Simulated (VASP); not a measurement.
# BiBH2 in VASP: a series of runs

Runs on BiBH2. Level: PBE+D3(BJ). Tasks: single point.

Program: VASP 6.6.1. These are calculated values, not measurements. Logs are shortened: lines on timing, memory, paths and dates and some standing lists are left out, and cuts for length are marked.

## Step 1: The structure

The cell holds a slab with vacuum, 4 atoms: a = 3.898 Å, b = 3.898 Å, c = 32.000 Å, α = 90.00°, β = 90.00°, γ = 120.00°.

The cell was built by a generator and needn't be a form met in nature.

## Step 2: Single point, PBE+D3(BJ)

INCAR

```
PREC = Accurate
ENCUT = 520
EDIFF = 1E-6
ISMEAR = 0
SIGMA = 0.02
LREAL = F
LASPH = T
NELM = 100
ALGO = Normal
ISIF = 2
LWAVE = F
LCHARG = T
LDIPOL = T
IDIPOL = 3
DIPOL = 0.5 0.5 0.495
GGA = PE
IVDW = 12
LELF = T
LVHAR = T
LVACPOTAV = T
NBANDS = 18
```

KPOINTS

```
Automatic mesh
0
Gamma
  9 9 1
```

POSCAR

```
BiBH2
1.0
    3.8977541878      0.0000000000      0.0000000000
   -1.9488770939      3.3755541444      0.0000000000
    0.0000000000      0.0000000000     32.0000000000
B Bi H
1 1 2
Direct
    0.3333333333      0.6666666667      0.5098563335
    0.6666666667      0.3333333333      0.4893688621
    0.3333333333      0.6666666667      0.5475231939
    0.6666666667      0.3333333333      0.4332516107
```

Potentials or basis: VASP PAW PBE potentials, release 64 (B, Bi_d, H).

Run with:

```sh
$ cat potpaw_PBE.64/B/POTCAR potpaw_PBE.64/Bi_d/POTCAR potpaw_PBE.64/H/POTCAR > POTCAR
$ mpirun -np 1 vasp_std > vasp.out
```

OUTCAR:

```text
PREC = Accurate
   ENCUT = 520
   EDIFF = 1E-6
   ISMEAR = 0
   LREAL = F
   LASPH = T
   NELM = 100
   ISIF = 2
   GGA = PE
   IVDW = 12
 IVDW          = 12

 ion  position               nearest neighbor table
   1  0.333  0.667  0.510-   3 1.21   2 2.34   2 2.34   2 2.34
   2  0.667  0.333  0.489-   4 1.80   1 2.34   1 2.34   1 2.34
   3  0.333  0.667  0.548-   1 1.21
   4  0.667  0.333  0.433-   2 1.80

  LATTYP: Found a hexagonal cell.
 ALAT       =     3.8977541878
 C/A-ratio  =     8.2098558447

  Lattice vectors:

 A1 = (   3.8977541878,   0.0000000000,   0.0000000000)
 A2 = (  -1.9488770939,   3.3755541444,   0.0000000000)
 A3 = (   0.0000000000,   0.0000000000,  32.0000000000)

Analysis of symmetry for initial positions (statically):
=====================================================================
 Subroutine PRICEL returns:
 Original cell was already a primitive cell.

 Routine SETGRP: Setting up the symmetry group for a
 hexagonal supercell.

 Subroutine GETGRP returns: Found  6 space group operations
 (whereof  6 operations were pure point group operations)
 out of a pool of 24 trial point group operations.

The static configuration has the point symmetry C_3v.

Analysis of symmetry for dynamics (positions and initial velocities):
=====================================================================
 Subroutine PRICEL returns:
 Original cell was already a primitive cell.

 Routine SETGRP: Setting up the symmetry group for a
 hexagonal supercell.

 Subroutine GETGRP returns: Found  6 space group operations
 (whereof  6 operations were pure point group operations)
 out of a pool of 24 trial point group operations.

The dynamic configuration has the point symmetry C_3v.

 Subroutine INISYM returns: Found  6 space group operations
 (whereof  6 operations are pure point group operations),
 and found     1 'primitive' translations

----------------------------------------------------------------------------------------

                                     Primitive cell

  volume of cell :     421.0266

  direct lattice vectors                    reciprocal lattice vectors
     3.897754188  0.000000000  0.000000000     0.256557995  0.148123828  0.000000000
    -1.948877094  3.375554144  0.000000000     0.000000000  0.296247655  0.000000000
     0.000000000  0.000000000 32.000000000     0.000000000  0.000000000  0.031250000

  length of vectors
     3.897754188  3.897754188 32.000000000     0.296247655  0.296247655  0.031250000

  position of ions in fractional coordinates (direct lattice)
     0.333333333  0.666666667  0.509856333
     0.666666667  0.333333333  0.489368862
     0.333333333  0.666666667  0.547523194
     0.666666667  0.333333333  0.433251611

  ion indices of the primitive-cell ions
   primitive index   ion index
                 1           1
                 2           2
                 3           3
                 4           4

----------------------------------------------------------------------------------------

 KPOINTS: Automatic mesh

Automatic generation of k-mesh.
 Grid dimensions read from file:
 generate k-points for:    9    9    1

 Generating k-lattice:

  Cartesian coordinates                     Fractional coordinates (reciprocal lattice)
     0.028506444  0.016458203  0.000000000     0.111111111  0.000000000  0.000000000
     0.000000000  0.032916406  0.000000000     0.000000000  0.111111111  0.000000000
     0.000000000  0.000000000  0.031250000     0.000000000  0.000000000  1.000000000

  Length of vectors
     0.032916406  0.032916406  0.031250000

  Shift w.r.t. Gamma in fractional coordinates (k-lattice)
     0.000000000  0.000000000  0.000000000

 Subroutine IBZKPT returns following result:
 ===========================================

 Found     12 irreducible k-points:

 Following reciprocal coordinates:
            Coordinates               Weight
  0.000000  0.000000  0.000000      1.000000
  0.111111  0.000000  0.000000      6.000000
  0.222222 -0.000000  0.000000      6.000000
  0.333333  0.000000  0.000000      6.000000
  0.444444 -0.000000  0.000000      6.000000
  0.111111  0.111111  0.000000      6.000000
  0.222222  0.111111  0.000000     12.000000
  0.333333  0.111111  0.000000     12.000000
  0.444444  0.111111  0.000000      6.000000
  0.222222  0.222222  0.000000      6.000000
  0.333333  0.222222  0.000000     12.000000
  0.333333  0.333333  0.000000      2.000000
   k-points           NKPTS =     12   k-points in BZ     NKDIM =     12   number of bands    NBANDS=     18
   number of dos      NEDOS =    301   number of ions     NIONS =      4
   total plane-waves  NPLWV = 216000
   dimension x,y,z NGX =    30 NGY =   30 NGZ =  240
   dimension x,y,z NGXF=    60 NGYF=   60 NGZF=  480
   ions per type =               1   1   2
   NGX,Y,Z   is equivalent  to a cutoff of  12.80, 12.80, 12.47 a.u.
   NGXF,Y,Z  is equivalent  to a cutoff of  25.59, 25.59, 24.94 a.u.
 SYSTEM =  unknown system
   PREC   = accura    normal or accurate (medium, high low for compatibility)
   ISTART =      0    job   : 0-new  1-cont  2-samecut
   ICHARG =      2    charge: 1-file 2-atom 10-const
   ISPIN  =      1    spin polarized calculation?
   LNONCOLLINEAR =      F non collinear calculations
   LSORBIT =      F    spin-orbit coupling
   LASPH  =      T    aspherical Exc in radial PAW
   ENCUT  =  520.0 eV  38.22 Ry    6.18 a.u.   7.25  7.25 59.50*2*pi/ulx,y,z
   NELM   =    100;   NELMIN=  2; NELMDL= -5     # of ELM steps
   EDIFF  = 0.1E-05   stopping-criterion for ELM
   LREAL  =      F    real-space projection
   EDIFFG = 0.1E-04   stopping-criterion for IOM
   NSW    =      0    number of steps for IOM
   IBRION =     -1    ionic relax: 0-MD 1-quasi-New 2-CG
   NFREE  =      0    steps in history (QN), initial steepest desc. (CG)
   ISIF   =      2    stress and relaxation
   ISYM   =      2    0-nonsym 1-usesym 2-fastsym
   POTIM  = 0.5000    time-step for ionic-motion
   TEBEG  =    0.0;   TEEND  =   0.0 temperature during run
   PSTRESS=    0.0 pullay stress
   NELECT =      20.0000    total number of electrons
   NUPDOWN=      -1.0000    fix difference up-down
   EMIN   =  10.00;   EMAX   =-10.00  energy-range for DOS
   EFERMI =   0.00;   METHOD = LEGACY
   ISMEAR =     0;   SIGMA  =   0.02  broadening in eV -4-tet -1-fermi 0-gaus
   EFERMI_NEDOS =   21; number of points for ismear=-14 and -15
   IALGO  =     38    algorithm
   IMIX   =      4    mixing-type and parameters
     AMIX     =   0.40;   BMIX     =  1.00
     AMIX_MAG =   1.60;   BMIX_MAG =  1.00
  volume/ion in A,a.u.               =     105.26       710.31
  Fermi-wavevector in a.u.,A,eV,Ry     =   0.592900  1.120419  4.782866  0.351531
  Thomas-Fermi vector in A             =   1.641893
   LORBIT       =      0    0 simple, 1 ext, 2 COOP (PROOUT), +10 PAW based schemes
   GGA     = PE    functional components
   LHFCALC =     F    Hartree Fock is set to
   AEXX    =    0.0000 exact exchange contribution
   IVDW    =    12    specifies the selected vdW correction
   LEPSILON=     F    determine dielectric tensor
   LRPA    =     F    only Hartree local field effects (RPA)
 non-spin polarized calculation
 Gauss-broadening in eV      SIGMA  =   0.02
  energy-cutoff  :      520.00
  volume of cell :      421.03
 maximum number of plane-waves:     11373
 NGX is ok and might be reduce to    30
   NGX = 15   NGY = 15   NGZ =119

 dipolmoment           0.000000      0.000000      0.001867 electrons x Angstroem

 number of electron      20.0000012 magnetization

 dipolmoment           0.000000      0.000000     -0.005578 electrons x Angstroem

 Free energy of the ion-electron system (eV)
  ---------------------------------------------------
  ext. energy  EPLUGINS =         0.00000000
  ---------------------------------------------------
  free energy    TOTEN  =       -15.76969158 eV

  energy without entropy =      -15.76969158  energy(sigma->0) =      -15.76969158

 E-fermi :  -3.4401     XC(G=0):  -1.6052

 val. band max:       -3.5280803259   @ k =   0.0000   0.0000   0.0000
 cond. band min:      -2.1356160632   @ k =   0.0000   0.0000   0.0000
 fundamental gap:      1.3924642627
 Fermi energy:        -3.4401006746

 k-point     1 :       0.0000    0.0000    0.0000
  band No.  band energies     occupation
      1     -25.9566      2.00000
      2     -25.8672      2.00000
      3     -25.8672      2.00000
      4     -25.8113      2.00000
      5     -25.8113      2.00000
      6     -16.0556      2.00000
[... 10 lines left out ...]
     17       1.3268      0.00000
     18       1.6828      0.00000

 k-point     2 :       0.1111    0.0000    0.0000
  band No.  band energies     occupation
      1     -25.9525      2.00000
      2     -25.8685      2.00000
      3     -25.8625      2.00000
      4     -25.8132      2.00000
      5     -25.8092      2.00000
      6     -15.9269      2.00000
[... 10 lines left out ...]
     17       1.5360      0.00000
     18       1.8202      0.00000

 k-point     3 :       0.2222   -0.0000    0.0000
  band No.  band energies     occupation
      1     -25.9432      2.00000
      2     -25.8714      2.00000
      3     -25.8535      2.00000
      4     -25.8173      2.00000
      5     -25.8009      2.00000
      6     -15.5560      2.00000
[... 10 lines left out ...]
     17       2.1624      0.00000
     18       2.4816      0.00000

 k-point     4 :       0.3333    0.0000    0.0000
  band No.  band energies     occupation
      1     -25.9350      2.00000
      2     -25.8736      2.00000
      3     -25.8480      2.00000
      4     -25.8207      2.00000
      5     -25.7865      2.00000
      6     -15.0117      2.00000
[... 10 lines left out ...]
     17       2.9251      0.00000
     18       3.2594      0.00000

 k-point     5 :       0.4444   -0.0000    0.0000
  band No.  band energies     occupation
      1     -25.9314      2.00000
      2     -25.8746      2.00000
      3     -25.8464      2.00000
      4     -25.8218      2.00000
      5     -25.7751      2.00000
      6     -14.5164      2.00000
[... 10 lines left out ...]
     17       3.7859      0.00000
     18       3.9553      0.00000

 k-point     6 :       0.1111    0.1111    0.0000
  band No.  band energies     occupation
      1     -25.9455      2.00000
      2     -25.8706      2.00000
      3     -25.8560      2.00000
      4     -25.8159      2.00000
      5     -25.8042      2.00000
      6     -15.6766      2.00000
[... 10 lines left out ...]
     17       1.9790      0.00000
     18       2.3096      0.00000

 k-point     7 :       0.2222    0.1111    0.0000
  band No.  band energies     occupation
      1     -25.9357      2.00000
      2     -25.8729      2.00000
      3     -25.8504      2.00000
      4     -25.8187      2.00000
      5     -25.7934      2.00000
      6     -15.2133      2.00000
[... 10 lines left out ...]
     17       2.5137      0.00000
     18       2.8507      0.00000

 k-point     8 :       0.3333    0.1111    0.0000
  band No.  band energies     occupation
      1     -25.9289      2.00000
      2     -25.8739      2.00000
      3     -25.8486      2.00000
      4     -25.8196      2.00000
      5     -25.7817      2.00000
      6     -14.6639      2.00000
[... 10 lines left out ...]
     17       3.4157      0.00000
     18       3.5238      0.00000

 k-point     9 :       0.4444    0.1111    0.0000
  band No.  band energies     occupation
      1     -25.9268      2.00000
      2     -25.8741      2.00000
      3     -25.8484      2.00000
      4     -25.8194      2.00000
      5     -25.7768      2.00000
      6     -14.3743      2.00000
[... 10 lines left out ...]
     17       4.3049      0.00000
     18       4.4662      0.00000

 k-point    10 :       0.2222    0.2222    0.0000
  band No.  band energies     occupation
      1     -25.9259      2.00000
      2     -25.8734      2.00000
      3     -25.8508      2.00000
      4     -25.8171      2.00000
      5     -25.7870      2.00000
      6     -14.7256      2.00000
[... 10 lines left out ...]
     17       3.1191      0.00000
     18       3.3604      0.00000

 k-point    11 :       0.3333    0.2222    0.0000
  band No.  band energies     occupation
      1     -25.9195      2.00000
      2     -25.8724      2.00000
      3     -25.8526      2.00000
      4     -25.8132      2.00000
      5     -25.7855      2.00000
      6     -14.3042      2.00000
[... 10 lines left out ...]
     17       4.0855      0.00000
     18       4.2785      0.00000

 k-point    12 :       0.3333    0.3333    0.0000
  band No.  band energies     occupation
      1     -25.9149      2.00000
      2     -25.8704      2.00000
      3     -25.8558      2.00000
      4     -25.8057      2.00000
      5     -25.7926      2.00000
      6     -14.1429      2.00000
[... 10 lines left out ...]
     17       4.6350      0.00000
     18       4.6538      0.00000

------------------------ aborting loop because EDIFF is reached ----------------------------------------

 Edisp (eV)   -0.36675

 E8    (eV) :    -0.1604

  FORCE on cell =-STRESS in cart. coord.  units (eV):
  Direction    XX          YY          ZZ          XY          YZ          ZX
  --------------------------------------------------------------------------------------
  -------------------------------------------------------------------------------------
  Total      -0.03777    -0.03777    -0.05273     0.00000     0.00000    -0.00000
  in kB      -0.14373    -0.14373    -0.20067     0.00000     0.00000    -0.00000
  external pressure =       -0.16 kB  Pullay stress =        0.00 kB

 VOLUME and BASIS-vectors are now :
 -----------------------------------------------------------------------------
  energy-cutoff  :      520.00
  volume of cell :      421.03
      direct lattice vectors                 reciprocal lattice vectors
     3.897754188  0.000000000  0.000000000     0.256557995  0.148123828  0.000000000
    -1.948877094  3.375554144  0.000000000     0.000000000  0.296247655  0.000000000
     0.000000000  0.000000000 32.000000000     0.000000000  0.000000000  0.031250000

 POSITION                                       TOTAL-FORCE (eV/Angst)
 -----------------------------------------------------------------------------------
     -0.00000      2.25037     16.31540         0.000000     -0.000000     -0.014303
      1.94888      1.12518     15.65980         0.000000      0.000000     -0.004742
     -0.00000      2.25037     17.52074        -0.000000     -0.000000      0.010736
      1.94888      1.12518     13.86405         0.000000     -0.000000      0.008310
 -----------------------------------------------------------------------------------
    total drift:                                0.000000      0.000000      0.000676

  FREE ENERGIE OF THE ION-ELECTRON SYSTEM (eV)
  ---------------------------------------------------
  free  energy   TOTEN  =       -16.1364377618 eV

  energy  without entropy=      -16.1364377618  energy(sigma->0) =      -16.13643776

 vacuum level on the upper side and lower side of the slab         1.119         1.195
```

It took 1.8 min on 1 thread of AMD EPYC 9R45 (Zen 5), shared host; peak memory 0.51 GiB.

What came out:

```
Free energy                            : -16.1364 eV
Largest force                          : 0.014 eV/Å
Band gap on the k mesh                 : 1.39 eV, direct
Dispersion energy per atom             : -0.092 eV
Ionisation potential of the upper face : 4.65 eV
```

Forces on the atoms (eV/Å):
```
B    0.000  0.000 -0.014
Bi   0.000  0.000 -0.005
H    0.000  0.000  0.011
H    0.000  0.000  0.008
```

Levels at points of the mesh, in eV from the valence-band top:
```csv
k point,band 6,band 7,band 8,band 9,band 10,band 11,band 12,band 13,band 14,band 15
"(0.00, 0.00, 0.00)",-12.53,-6.40,-2.57,0.00,0.00,1.39,3.66,4.12,4.62,4.62
```

Caveat: spin-orbit coupling is left out, which as a rule narrows the gap of such compounds by several tenths of an eV.

## Step 3: Single point, PBE+D3(BJ)

INCAR

```
SYSTEM = BiBH2
PREC = Accurate ; ENCUT = 520
EDIFF = 1E-7 ; ISMEAR = 0
SIGMA = 0.02 ; LREAL = .False.
LASPH = .True. ; NELM = 100
ALGO = Normal ; ISIF = 2
LWAVE = .False. ; LCHARG = .False.
LDIPOL = .True. ; IDIPOL = 3
DIPOL = 0.5 0.5 0.495 ; GGA = PE
IVDW = 12 ; NBANDS = 18
```

KPOINTS

```
regular mesh
0
Gamma
  9 9 1
  0 0 0
```

POSCAR

```
BiBH2
1.0
    3.8971091776      0.0000000000      0.0000000000
   -1.9485545888      3.3749955491      0.0000000000
    0.0000000000      0.0000000000     32.0000000000
B Bi H
1 1 2
Direct
    0.3333333333      0.6666666667      0.5098496914
    0.6666666667      0.3333333333      0.4893798049
    0.3333333333      0.6666666667      0.5475133975
    0.6666666667      0.3333333333      0.4332571063
```

Potentials or basis: VASP PAW PBE potentials, release 64 (B, Bi_d, H).

Run with:

```sh
$ cat potpaw_PBE.64/B/POTCAR potpaw_PBE.64/Bi_d/POTCAR potpaw_PBE.64/H/POTCAR > POTCAR
$ mpirun -np 1 vasp_std > vasp.out
```

Run time: 1.9 min. Hardware: 1 thread of AMD EPYC 9R45 (Zen 5), shared host; peak memory 0.54 GiB.

It converged, with:

```
Free energy                : -16.1364 eV
Largest force              : 0.013 eV/Å
Band gap on the k mesh     : 1.39 eV, direct
Dispersion energy per atom : -0.092 eV
```

Forces on the atoms (eV/Å):
```
B    0.000  0.000 -0.012
Bi   0.000  0.000 -0.012
H    0.000  0.000  0.013
H    0.000  0.000  0.010
```

Levels at points of the mesh, in eV from the valence-band top:
| k point | band 8 | band 9 | band 10 | band 11 | band 12 | band 13 |
| --- | --- | --- | --- | --- | --- | --- |
| (0.00, 0.00, 0.00) | -2.57 | 0.00 | 0.00 | 1.39 | 3.66 | 4.12 |

Caveat: spin-orbit coupling is left out, which as a rule narrows the gap of such compounds by several tenths of an eV. As with any semilocal functional, this PBE gap is likely too small.

## Step 4: Single point, PBE+D3(BJ) (biaxial strain +0.070, atoms relaxed)

INCAR

```
SYSTEM = BiBH2
PREC     = Accurate       ! precision mode
ENCUT    = 520            ! plane-wave cutoff, eV
EDIFF    = 1E-6           ! SCF threshold, eV
ISMEAR   = 0              ! smearing method
SIGMA    = 0.02           ! smearing width, eV
LREAL    = .FALSE.        ! projectors in reciprocal space
LASPH    = .TRUE.         ! aspherical terms in the spheres
NELM     = 100            ! most SCF steps
ALGO     = Normal         ! electronic algorithm
ISIF     = 2              ! what is computed and relaxed
LWAVE    = .FALSE.        ! write WAVECAR
LCHARG   = .FALSE.        ! write CHGCAR
LDIPOL   = .TRUE.       
IDIPOL   = 3            
DIPOL    = 0.5 0.5 0.495
GGA      = PE             ! functional
IVDW     = 12             ! dispersion correction
NBANDS   = 18             ! bands
```

KPOINTS

```
regular mesh
0
G
  9 9 1
  0 0 0
```

POSCAR

```
BiBH2
1.0
    4.1705969810      0.0000000000      0.0000000000
   -2.0852984905      3.6118429345      0.0000000000
    0.0000000000      0.0000000000     32.0000000000
B Bi H
1 1 2
Direct
    0.3333333333      0.6666666667      0.5088822342
    0.6666666667      0.3333333333      0.4903541024
    0.3333333333      0.6666666667      0.5465810825
    0.6666666667      0.3333333333      0.4341825811
```

Run with:

```sh
$ cat potpaw_PBE.64/B/POTCAR potpaw_PBE.64/Bi_d/POTCAR potpaw_PBE.64/H/POTCAR > POTCAR
$ mpirun -np 1 vasp_std > vasp.out
```

Wall time 2 min (1 thread of AMD EPYC 9R45 (Zen 5), shared host); peak memory 0.58 GiB.

The run converged. Its results:

```yaml
Free_energy: -15.9081 eV
Largest_force: 0.011 eV/Å
Band_gap_on_the_k_mesh: 0.54 eV, direct
Dispersion_energy_per_atom: -0.081 eV
```

Forces in eV/Å, atoms in the order of the input:
```
B    0.000  0.000 -0.011
Bi   0.000  0.000 -0.009
H    0.000  0.000  0.011
H    0.000  0.000  0.009
```

Levels at points of the mesh, in eV from the valence-band top:
| k point | band 7 | band 8 | band 9 | band 10 | band 11 | band 12 | band 13 | band 14 |
| --- | --- | --- | --- | --- | --- | --- | --- | --- |
| (0.00, 0.00, 0.00) | -5.87 | -2.10 | 0.00 | 0.00 | 0.54 | 4.15 | 4.27 | 4.27 |

Caveat: spin-orbit coupling is left out, which as a rule narrows the gap of such compounds by several tenths of an eV.

## Step 5: Overview

```csv
cell,gap on the mesh (eV),largest force (eV/Å)
"P3m1, 105.26 Å³/atom",1.39,0.01
"P3m1, 105.22 Å³/atom",1.39,0.01
"biaxial strain +0.070, atoms relaxed",0.54,0.01
```

Alike in all rows: task single point; level PBE+D3(BJ); potentials or basis VASP PAW PBE potentials, release 64 (B, Bi_d, H); no spin polarisation; k mesh 9 × 9 × 1; cutoff (eV) 520; smearing gaussian 0.02 eV.

Caveats: spin-orbit coupling is left out, which as a rule narrows the gap of such compounds by several tenths of an eV.

Absolute energies hang on the potentials; compare differences alone.
